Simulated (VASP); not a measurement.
# SmSb with r2SCAN + rVV10 + U: from relaxation to properties, part 5 of 11

Wanted: the relaxed cell of SmSb and its properties. The start is a cell from a database of measured crystal structures.

VASP 6.6.1, plane waves and PAW; the level of theory is named at each step.

Still holding for the runs below: The k-mesh is coarse for a metal. DFT+U on an f shell has many metastable occupations, and no search among them was made.

So far. Step 2 (Magnetic order: ferromagnetic): The run ends ferromagnetic with a largest moment of 5.50 μB, and the mesh shows no gap. Step 3 (Magnetic order: antiferromagnetic, q = (0, 0, 1/2)): The energy lies -22.8 meV an atom from the first pattern. The run ends antiferromagnetic with a largest moment of 5.54 μB, and the mesh shows no gap.

### Step 4. Magnetic order: antiferromagnetic, q = (1/2, 1/2, 0)

Level of this step: r2SCAN with rVV10, DFT+U (Sm f 7 eV), spin-polarised from an antiferromagnetic start; plane waves and PAW (Sm, Sb) (VASP).

Next, a pattern with opposite moments, which needs a doubled cell; q is given in the reciprocal vectors of the primitive cell.

File INCAR:

```
SYSTEM = SmSb
PREC = Accurate
ENCUT = 450
EDIFF = 1E-06
NELM = 150
ISMEAR = 0
SIGMA = 0.05
LREAL = .FALSE.
ALGO = Normal
METAGGA = R2SCAN
LUSE_VDW = .TRUE.
IVDW_NL = 2
BPARAM = 11.95
CPARAM = 0.0093
LASPH = .TRUE.
NBANDS = 29
ISPIN = 2
MAGMOM = 5 -5 0 0
LDAU = .TRUE.
LDAUTYPE = 2
LDAUL = 3 -1
LDAUU = 7 0
LDAUJ = 0 0
LDAUPRINT = 1
LMAXMIX = 6
AMIX = 0.2
BMIX = 1E-04
AMIX_MAG = 0.8
BMIX_MAG = 1E-04
LORBIT = 11
LWAVE = .FALSE.
LCHARG = .FALSE.
KPAR = 4
ISIF = 2
```

File POSCAR:

```
SmSb
1.0
    3.1340000000      3.1340000000      0.0000000000
   -3.1340000000      3.1340000000      0.0000000000
    0.0000000000      0.0000000000      6.2680000000
Sm Sb
2 2
Direct
    0.0000000000      0.0000000000      0.5000000000
    0.5000000000      0.5000000000      0.0000000000
    0.0000000000      0.0000000000      0.0000000000
    0.5000000000      0.5000000000      0.5000000000
```

File KPOINTS:

```
Automatic mesh
0
Gamma
5 5 4
0 0 0
```

The projector-augmented-wave data sets are Sm and Sb (PBE family, release 64).

Started as:

```
$ mpirun -np 4 vasp_std
```

Log:

```text
[... set-up lines as in an earlier step ...]
 entering main loop
       N       E                     dE             d eps       ncg     rms          rms(c)
Total rVV10 correction in eV:      1.1382301    52.6643118
Total rVV10 correction in eV:      1.1382301    52.6643118
Total rVV10 correction in eV:      1.1382301    52.6643118
Total rVV10 correction in eV:      1.1382301    52.6643118
DAV:   1     0.308586829719E+03    0.30859E+03   -0.13473E+04  2538   0.444E+03
DAV:   2    -0.209909112788E+02   -0.32958E+03   -0.30917E+03  3272   0.458E+02
DAV:   3    -0.103936140412E+03   -0.82945E+02   -0.81265E+02  3730   0.347E+02
DAV:   4    -0.115262128066E+03   -0.11326E+02   -0.11204E+02  4160   0.962E+01
DAV:   5    -0.117374497457E+03   -0.21124E+01   -0.20876E+01  4176   0.343E+01    0.634E+01
Total rVV10 correction in eV:      1.1188667    52.6643118
Total rVV10 correction in eV:      1.1188667    52.6643118
Total rVV10 correction in eV:      1.1188667    52.6643118
Total rVV10 correction in eV:      1.1188667    52.6643118
DAV:   6    -0.127073688082E+03   -0.96992E+01   -0.85236E+01  3189   0.196E+02    0.735E+01
Total rVV10 correction in eV:      1.1318483    52.6643113
Total rVV10 correction in eV:      1.1318483    52.6643113
Total rVV10 correction in eV:      1.1318483    52.6643113
Total rVV10 correction in eV:      1.1318483    52.6643113
DAV:   7    -0.123856953154E+03    0.32167E+01   -0.80285E+00  3739   0.570E+01    0.484E+01
Total rVV10 correction in eV:      1.1516700    52.6643113
Total rVV10 correction in eV:      1.1516700    52.6643113
Total rVV10 correction in eV:      1.1516700    52.6643113
Total rVV10 correction in eV:      1.1516700    52.6643113
DAV:   8    -0.118589984372E+03    0.52670E+01   -0.12231E+01  3237   0.821E+01    0.274E+01
Total rVV10 correction in eV:      1.1668912    52.6643118
Total rVV10 correction in eV:      1.1668912    52.6643118
Total rVV10 correction in eV:      1.1668912    52.6643118
Total rVV10 correction in eV:      1.1668912    52.6643118
DAV:   9    -0.123435797562E+03   -0.48458E+01   -0.24264E+01  4160   0.601E+01    0.253E+01
Total rVV10 correction in eV:      1.1738702    52.6643127
Total rVV10 correction in eV:      1.1738702    52.6643127
Total rVV10 correction in eV:      1.1738702    52.6643127
Total rVV10 correction in eV:      1.1738702    52.6643127
DAV:  10    -0.125683441302E+03   -0.22476E+01   -0.26795E+00  3424   0.117E+02    0.184E+01
Total rVV10 correction in eV:      1.1721964    52.6643128
Total rVV10 correction in eV:      1.1721964    52.6643128
Total rVV10 correction in eV:      1.1721964    52.6643128
Total rVV10 correction in eV:      1.1721964    52.6643128
DAV:  11    -0.125644218722E+03    0.39223E-01   -0.50411E+00  4011   0.621E+01    0.139E+01
Total rVV10 correction in eV:      1.1723622    52.6643128
Total rVV10 correction in eV:      1.1723622    52.6643128
Total rVV10 correction in eV:      1.1723622    52.6643128
Total rVV10 correction in eV:      1.1723622    52.6643128
DAV:  12    -0.125918119198E+03   -0.27390E+00   -0.10744E+00  3643   0.684E+00    0.158E+01
Total rVV10 correction in eV:      1.1743006    52.6643128
Total rVV10 correction in eV:      1.1743006    52.6643128
Total rVV10 correction in eV:      1.1743006    52.6643128
Total rVV10 correction in eV:      1.1743006    52.6643128
DAV:  13    -0.125596240223E+03    0.32188E+00   -0.59045E-01  3461   0.181E+01    0.196E+01
Total rVV10 correction in eV:      1.1717471    52.6643128
Total rVV10 correction in eV:      1.1717471    52.6643128
Total rVV10 correction in eV:      1.1717471    52.6643128
Total rVV10 correction in eV:      1.1717471    52.6643128
DAV:  14    -0.126026212067E+03   -0.42997E+00   -0.15732E-01  3692   0.106E+01    0.130E+01
Total rVV10 correction in eV:      1.1623889    52.6643128
Total rVV10 correction in eV:      1.1623889    52.6643128
Total rVV10 correction in eV:      1.1623889    52.6643128
Total rVV10 correction in eV:      1.1623889    52.6643128
DAV:  15    -0.126422460101E+03   -0.39625E+00   -0.68984E-01  3156   0.186E+01    0.584E+00
Total rVV10 correction in eV:      1.1580656    52.6643128
Total rVV10 correction in eV:      1.1580656    52.6643128
Total rVV10 correction in eV:      1.1580656    52.6643128
Total rVV10 correction in eV:      1.1580656    52.6643128
DAV:  16    -0.126540573075E+03   -0.11811E+00   -0.46666E-01  4142   0.112E+01    0.108E+01
Total rVV10 correction in eV:      1.1586339    52.6643128
Total rVV10 correction in eV:      1.1586339    52.6643128
Total rVV10 correction in eV:      1.1586339    52.6643128
Total rVV10 correction in eV:      1.1586339    52.6643128
DAV:  17    -0.126542702167E+03   -0.21291E-02   -0.10922E-01  3064   0.186E+00    0.116E+01
Total rVV10 correction in eV:      1.1560991    52.6643128
Total rVV10 correction in eV:      1.1560991    52.6643128
Total rVV10 correction in eV:      1.1560991    52.6643128
Total rVV10 correction in eV:      1.1560991    52.6643128
DAV:  18    -0.126552828398E+03   -0.10126E-01   -0.53582E-02  3904   0.425E+00    0.142E+01
Total rVV10 correction in eV:      1.1554716    52.6643129
Total rVV10 correction in eV:      1.1554716    52.6643129
Total rVV10 correction in eV:      1.1554716    52.6643129
Total rVV10 correction in eV:      1.1554716    52.6643129
DAV:  19    -0.126561842656E+03   -0.90143E-02   -0.22989E-02  3796   0.289E+00    0.122E+01
Total rVV10 correction in eV:      1.1546344    52.6643129
Total rVV10 correction in eV:      1.1546344    52.6643129
Total rVV10 correction in eV:      1.1546344    52.6643129
Total rVV10 correction in eV:      1.1546344    52.6643129
DAV:  20    -0.126551996849E+03    0.98458E-02   -0.65158E-02  3373   0.607E+00    0.123E+01
Total rVV10 correction in eV:      1.1552722    52.6643129
Total rVV10 correction in eV:      1.1552722    52.6643129
Total rVV10 correction in eV:      1.1552722    52.6643129
Total rVV10 correction in eV:      1.1552722    52.6643129
DAV:  21    -0.126523590499E+03    0.28406E-01   -0.40295E-02  4048   0.248E+00    0.111E+01
Total rVV10 correction in eV:      1.1530964    52.6643129
Total rVV10 correction in eV:      1.1530964    52.6643129
Total rVV10 correction in eV:      1.1530964    52.6643129
Total rVV10 correction in eV:      1.1530964    52.6643129
DAV:  22    -0.126534347877E+03   -0.10757E-01   -0.49245E-02  3248   0.575E+00    0.913E+00
Total rVV10 correction in eV:      1.1525631    52.6643129
Total rVV10 correction in eV:      1.1525631    52.6643129
Total rVV10 correction in eV:      1.1525631    52.6643129
Total rVV10 correction in eV:      1.1525631    52.6643129
DAV:  23    -0.126548440296E+03   -0.14092E-01   -0.29348E-02  3717   0.594E+00    0.525E+00
Total rVV10 correction in eV:      1.1520805    52.6643129
Total rVV10 correction in eV:      1.1520805    52.6643129
Total rVV10 correction in eV:      1.1520805    52.6643129
Total rVV10 correction in eV:      1.1520805    52.6643129
DAV:  24    -0.126547567096E+03    0.87320E-03   -0.56011E-03  3962   0.168E+00    0.383E+00
Total rVV10 correction in eV:      1.1516747    52.6643129
Total rVV10 correction in eV:      1.1516747    52.6643129
Total rVV10 correction in eV:      1.1516747    52.6643129
Total rVV10 correction in eV:      1.1516747    52.6643129
DAV:  25    -0.126544009466E+03    0.35576E-02   -0.25967E-03  4064   0.818E-01    0.378E+00
Total rVV10 correction in eV:      1.1498940    52.6643129
Total rVV10 correction in eV:      1.1498940    52.6643129
Total rVV10 correction in eV:      1.1498940    52.6643129
Total rVV10 correction in eV:      1.1498940    52.6643129
DAV:  26    -0.126532199627E+03    0.11810E-01   -0.20063E-02  3242   0.458E+00    0.311E+00
Total rVV10 correction in eV:      1.1501297    52.6643129
Total rVV10 correction in eV:      1.1501297    52.6643129
Total rVV10 correction in eV:      1.1501297    52.6643129
Total rVV10 correction in eV:      1.1501297    52.6643129
DAV:  27    -0.126536194397E+03   -0.39948E-02   -0.12578E-02  3544   0.527E+00    0.246E+00
Total rVV10 correction in eV:      1.1489944    52.6643129
Total rVV10 correction in eV:      1.1489944    52.6643129
Total rVV10 correction in eV:      1.1489944    52.6643129
Total rVV10 correction in eV:      1.1489944    52.6643129
DAV:  28    -0.126532105728E+03    0.40887E-02   -0.20523E-02  3192   0.455E+00    0.146E+00
Total rVV10 correction in eV:      1.1487254    52.6643129
Total rVV10 correction in eV:      1.1487254    52.6643129
Total rVV10 correction in eV:      1.1487254    52.6643129
Total rVV10 correction in eV:      1.1487254    52.6643129
DAV:  29    -0.126532949845E+03   -0.84412E-03   -0.67440E-03  4128   0.967E-01    0.854E-01
Total rVV10 correction in eV:      1.1486145    52.6643129
Total rVV10 correction in eV:      1.1486145    52.6643129
Total rVV10 correction in eV:      1.1486145    52.6643129
Total rVV10 correction in eV:      1.1486145    52.6643129
DAV:  30    -0.126532895599E+03    0.54246E-04   -0.95048E-04  3657   0.347E-01    0.140E+00
Total rVV10 correction in eV:      1.1484270    52.6643129
Total rVV10 correction in eV:      1.1484270    52.6643129
Total rVV10 correction in eV:      1.1484270    52.6643129
Total rVV10 correction in eV:      1.1484270    52.6643129
DAV:  31    -0.126532930944E+03   -0.35345E-04   -0.39296E-04  3856   0.512E-01    0.115E+00
Total rVV10 correction in eV:      1.1484257    52.6643129
Total rVV10 correction in eV:      1.1484257    52.6643129
Total rVV10 correction in eV:      1.1484257    52.6643129
Total rVV10 correction in eV:      1.1484257    52.6643129
DAV:  32    -0.126532955928E+03   -0.24984E-04   -0.14233E-04  3447   0.765E-02    0.119E+00
Total rVV10 correction in eV:      1.1484215    52.6643129
Total rVV10 correction in eV:      1.1484215    52.6643129
Total rVV10 correction in eV:      1.1484215    52.6643129
Total rVV10 correction in eV:      1.1484215    52.6643129
DAV:  33    -0.126532948792E+03    0.71360E-05   -0.45469E-05  3992   0.731E-02    0.123E+00
Total rVV10 correction in eV:      1.1484668    52.6643129
Total rVV10 correction in eV:      1.1484668    52.6643129
Total rVV10 correction in eV:      1.1484668    52.6643129
Total rVV10 correction in eV:      1.1484668    52.6643129
DAV:  34    -0.126532920164E+03    0.28628E-04   -0.32829E-05  3335   0.242E-01    0.100E+00
Total rVV10 correction in eV:      1.1484496    52.6643129
Total rVV10 correction in eV:      1.1484496    52.6643129
Total rVV10 correction in eV:      1.1484496    52.6643129
Total rVV10 correction in eV:      1.1484496    52.6643129
DAV:  35    -0.126532899281E+03    0.20883E-04   -0.29497E-05  3992   0.148E-01    0.901E-01
Total rVV10 correction in eV:      1.1485128    52.6643129
Total rVV10 correction in eV:      1.1485128    52.6643129
Total rVV10 correction in eV:      1.1485128    52.6643129
Total rVV10 correction in eV:      1.1485128    52.6643129
DAV:  36    -0.126533087386E+03   -0.18810E-03   -0.25298E-04  3481   0.478E-01    0.962E-01
Total rVV10 correction in eV:      1.1483761    52.6643129
Total rVV10 correction in eV:      1.1483761    52.6643129
Total rVV10 correction in eV:      1.1483761    52.6643129
Total rVV10 correction in eV:      1.1483761    52.6643129
DAV:  37    -0.126532993973E+03    0.93413E-04   -0.25979E-04  3407   0.565E-01    0.657E-01
Total rVV10 correction in eV:      1.1482036    52.6643129
Total rVV10 correction in eV:      1.1482036    52.6643129
Total rVV10 correction in eV:      1.1482036    52.6643129
Total rVV10 correction in eV:      1.1482036    52.6643129
DAV:  38    -0.126533008796E+03   -0.14823E-04   -0.62397E-04  3772   0.817E-01    0.339E-01
Total rVV10 correction in eV:      1.1482103    52.6643129
Total rVV10 correction in eV:      1.1482103    52.6643129
Total rVV10 correction in eV:      1.1482103    52.6643129
Total rVV10 correction in eV:      1.1482103    52.6643129
DAV:  39    -0.126533033222E+03   -0.24426E-04   -0.16126E-04  4083   0.208E-01    0.389E-01
Total rVV10 correction in eV:      1.1482415    52.6643129
Total rVV10 correction in eV:      1.1482415    52.6643129
Total rVV10 correction in eV:      1.1482415    52.6643129
Total rVV10 correction in eV:      1.1482415    52.6643129
DAV:  40    -0.126533036088E+03   -0.28656E-05   -0.31935E-05  3446   0.497E-02    0.372E-01
Total rVV10 correction in eV:      1.1482695    52.6643129
Total rVV10 correction in eV:      1.1482695    52.6643129
Total rVV10 correction in eV:      1.1482695    52.6643129
Total rVV10 correction in eV:      1.1482695    52.6643129
DAV:  41    -0.126533036596E+03   -0.50803E-06   -0.20389E-05  3747   0.173E-01    0.316E-01
Total rVV10 correction in eV:      1.1482699    52.6643129
Total rVV10 correction in eV:      1.1482699    52.6643129
Total rVV10 correction in eV:      1.1482699    52.6643129
Total rVV10 correction in eV:      1.1482699    52.6643129
DAV:  42    -0.126533037177E+03   -0.58157E-06   -0.52530E-06  2563   0.127E-02
Total rVV10 correction in eV:      1.1481503    52.6643129
Total rVV10 correction in eV:      1.1481503    52.6643129
Total rVV10 correction in eV:      1.1481503    52.6643129
Total rVV10 correction in eV:      1.1481503    52.6643129
Total rVV10 correction in eV:      1.1482704    52.6643129
Total rVV10 correction in eV:      1.1482704    52.6643129
Total rVV10 correction in eV:      1.1482704    52.6643129
Total rVV10 correction in eV:      1.1482704    52.6643129
   1 F= -.12653304E+03 E0= -.12653289E+03  d E =-.289618E-03  mag=    -0.0000
```

Run time: 5.5 min. Hardware: 4 MPI ranks of Intel Xeon Platinum 8488C (Sapphire Rapids), shared host; peak memory 2 GiB.

(Continued in part 6 of 11.)

[Lines on the potential files, build, host, timing and source positions are cut from VASP's logs without a mark.]

[Logs are printed without paths, hosts, clocks, repeated set-up lines and the standing remarks that a program may print on its own settings, such as how far it seeks lower states.]

[Hosts, paths, dates, database ids (printed as entryN), source tags and the programs' standing remarks are cut or masked in the printed files.]

[A measured line is paired with the nearest computed mode of its activity, which favours agreement.]

[In band tables of VASP the shares of atoms and orbitals are scaled to a sum of 1 inside the atoms' spheres.]
